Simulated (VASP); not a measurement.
A convergence study with VASP on ZnS (space group no. 216 when undisturbed): one setting is varied, all else stays as given below, so the limit is that of these other settings. One atom is moved off its site, so that forces are finite.

```yaml
crystal:
  lattice:
    - [0.00000, 2.71853, 2.71853]
    - [2.71853, 0.00000, 2.71853]
    - [2.71853, 2.71853, 0.00000]
  atoms:
    - { symbol: Zn, position: [0.00531, 0.00531, 0.00531] }
    - { symbol: S, position: [0.25000, 0.25000, 0.25000] }
```

Calculation: PBE GGA, VASP's PBE PAW potentials (set 64) (plane waves; VASP 6.6.1). The tightest run used: 720 eV cut-off, 8×8×8 Γ-centred mesh, Fermi-Dirac smearing of 0.020 eV, potentials Zn S.

| setting | E (eV/atom) | pressure (GPa) | plane waves |
|---|---|---|---|
| ENCUT = 105 | 30.5572 | -1154.35 | 113 |
| ENCUT = 120 | 12.7408 | -683.44 | 126 |
| ENCUT = 135 | 4.1768 | -400.35 | 153 |
| ENCUT = 150 | 0.0539 | -229.64 | 176 |
| ENCUT = 165 | -1.8682 | -132.68 | 202 |
| ENCUT = 180 | -2.7820 | -75.80 | 229 |
| ENCUT = 210 | -3.2998 | -24.62 | 290 |
| ENCUT = 240 | -3.3953 | -6.73 | 347 |

Problem. These are the cheaper rows. Estimate the results at ENCUT = 720, and how far the last row shown lies from them.

Solution. 
```csv
quantity,tightest run,last row shown is off by
E (eV/atom),-3.4223,0.0271
pressure (GPa),0.50,-7.23
```

Left out are rungs that failed or repeat a setting and relaxations that didn't move; long series are thinned to 24 rows.

The structure is a typed ZnS crystal (space group no. 216). The cell was not relaxed at this level, it is distorted from the ideal structure.
